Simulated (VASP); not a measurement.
Data:

```yaml
crystal:
  lattice:
    - [0.00000, 2.69125, 2.69125]
    - [2.69125, 0.00000, 2.69125]
    - [2.69125, 2.69125, 0.00000]
  atoms:
    - { symbol: Zn, position: [0.00000, 0.00000, 0.00000] }
    - { symbol: S, position: [0.25000, 0.25000, 0.25000] }
```

Method: r2SCAN meta-GGA with spin-orbit coupling, VASP's PBE PAW potentials (set 64) (plane waves; VASP 6.6.1). Run with 400 eV cut-off, 8×8×8 Γ-centred mesh, Gaussian smearing of 0.050 eV, potentials Zn S.

The job: ZnS (zinc blende), 2 atoms, r2SCAN+SOC, static run plus bands along six high-symmetry segments (8 k-points each), 400 eV, 8×8×8 Γ-centred mesh. Roughly how much core time does it take on a busy server core?

About 6 core-minutes (one run on a shared machine, a rough figure). It had 43 irreducible k-points, 26 bands, up to 1450 plane waves and 15 electronic steps.

The compound is ZnS in the zinc blende structure. It was relaxed first.
